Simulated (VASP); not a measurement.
These are r2SCAN meta-GGA, VASP's PBE PAW potentials (set 64) (plane waves; VASP 6.6.1) values and carry that method's errors.

A VASP calculation is set up with these files.

**INCAR**
```
! general
SYSTEM =KI
PREC   =Accurate
ENCUT  =480   ! plane-wave cut-off (eV)
LREAL  =.False.   ! projection in real space or not
LASPH  =.True.

! electronic loop
EDIFF  =1E-7   ! SCF stop (eV)
NELM   =100   ! most electronic steps
ALGO   =Normal   ! blocked Davidson
LMAXMIX=4
LMIXTAU=.True.

! smearing
ISMEAR =0   ! Gaussian
SIGMA  =0.05   ! width (eV)

! functional
METAGGA=R2SCAN

! ions
ISIF   =2   ! forces and stress, cell fixed

! output
LWAVE  =.False.
LCHARG =.False.
```

File KPOINTS:
```
Automatic
0
gamma
  6 6 6
0 0 0
```

### POSCAR
```
KI
1
    0.0000000000     3.5481924204     3.5481924204
    3.5481924204     0.0000000000     3.5481924204
    3.5481924204     3.5481924204     0.0000000000
K I
1 1
Direct
  0.0000000000   0.0000000000   0.0000000000
  0.4964770794   0.5035229206   0.5035229206
```

POTCAR, in this order: K_sv I (PBE.64 set). Program: vasp_std.

What VASP printed:

OSZICAR:
```
       N       E                     dE             d eps       ncg     rms          rms(c)
DAV:   1     0.576406541726E+02    0.57641E+02   -0.64624E+03   720   0.109E+03
DAV:   2    -0.314286281722E+02   -0.89069E+02   -0.83867E+02   868   0.244E+02
DAV:   3    -0.370434836234E+02   -0.56149E+01   -0.55911E+01   976   0.568E+01
DAV:   4    -0.373348996541E+02   -0.29142E+00   -0.29088E+00  1280   0.112E+01
DAV:   5    -0.373374084218E+02   -0.25088E-02   -0.25087E-02   940   0.109E+00    0.312E+00
DAV:   6    -0.345590191195E+02    0.27784E+01   -0.11688E+00  1132   0.114E+01    0.247E+00
DAV:   7    -0.339164377249E+02    0.64258E+00   -0.31821E-01  1064   0.537E+00    0.103E+00
DAV:   8    -0.346240396251E+02   -0.70760E+00   -0.35765E-01   780   0.492E+00    0.600E-01
DAV:   9    -0.339515352585E+02    0.67250E+00   -0.22752E-01   720   0.447E+00    0.395E-01
DAV:  10    -0.339756921875E+02   -0.24157E-01   -0.53477E-02   724   0.292E+00    0.397E-01
DAV:  11    -0.339561577186E+02    0.19534E-01   -0.14956E-02   720   0.144E+00    0.182E-01
DAV:  12    -0.339576915798E+02   -0.15339E-02   -0.15659E-03   912   0.573E-01    0.121E-01
DAV:  13    -0.339818513111E+02   -0.24160E-01   -0.69600E-03   732   0.992E-01    0.379E-02
DAV:  14    -0.339826288183E+02   -0.77751E-03   -0.18975E-03   760   0.543E-01    0.188E-02
DAV:  15    -0.339827140848E+02   -0.85266E-04   -0.50084E-05  1188   0.762E-02    0.190E-02
DAV:  16    -0.339827894587E+02   -0.75374E-04   -0.39820E-06   912   0.222E-02    0.187E-02
DAV:  17    -0.339827292114E+02    0.60247E-04   -0.50348E-05   784   0.895E-02    0.143E-02
DAV:  18    -0.339830922012E+02   -0.36299E-03   -0.19800E-04   752   0.187E-01    0.166E-02
DAV:  19    -0.339831917968E+02   -0.99596E-04   -0.10203E-04   752   0.115E-01    0.116E-02
DAV:  20    -0.339831929033E+02   -0.11065E-05   -0.25417E-06  1100   0.139E-02    0.984E-03
DAV:  21    -0.339831924977E+02    0.40557E-06   -0.84323E-07   804   0.119E-02    0.886E-03
DAV:  22    -0.339831927195E+02   -0.22176E-06   -0.50589E-08   712   0.265E-03    0.864E-03
DAV:  23    -0.339831909075E+02    0.18120E-05   -0.10274E-06   768   0.137E-02    0.106E-02
DAV:  24    -0.339831942550E+02   -0.33475E-05   -0.14573E-06   752   0.172E-02    0.770E-03
DAV:  25    -0.339831946024E+02   -0.34740E-06   -0.13667E-07   536   0.548E-03    0.479E-03
DAV:  26    -0.339831945216E+02    0.80766E-07   -0.89492E-08   528   0.384E-03
   1 F= -.33983195E+02 E0= -.33983195E+02  d E =-.391284E-20
```

**OUTCAR**
```
------------------------ aborting loop because EDIFF is reached ----------------------------------------
  FORCE on cell =-STRESS in cart. coord.  units (eV):
  Direction    XX          YY          ZZ          XY          YZ          ZX
  --------------------------------------------------------------------------------------
  Total       -0.0048131     -0.0100749     -0.0100749      0.0000000     -0.0000000      0.0000000
  in kB       -0.0863140     -0.1806752     -0.1806752      0.0000000     -0.0000000      0.0000000
  external PRESSURE =      -0.1492215 kB  Pullay stress =       0.0000000 kB
  volume of cell :       89.34
      direct lattice vectors                 reciprocal lattice vectors
     0.000000000  3.548192420  3.548192420    -0.140916822  0.140916822  0.140916822
     3.548192420  0.000000000  3.548192420     0.140916822 -0.140916822  0.140916822
     3.548192420  3.548192420  0.000000000     0.140916822  0.140916822 -0.140916822
 POSITION                                       TOTAL-FORCE (eV/Angst)
 -----------------------------------------------------------------------------------
      0.00000      0.00000      0.00000         0.028089      0.000000      0.000000
      3.57319      3.54819      3.54819        -0.028089      0.000000      0.000000
 -----------------------------------------------------------------------------------
    total drift:                               -0.001046     -0.000000     -0.000000
  FREE ENERGIE OF THE ION-ELECTRON SYSTEM (eV)
  ---------------------------------------------------
  free  energy   TOTEN  =       -33.9831945216 eV

  energy  without entropy=      -33.9831945216  energy(sigma->0) =      -33.98319452
```
(Selected blocks of OUTCAR.)

The compound is KI in the rock salt structure. This cell was strained or had an atom moved on purpose.
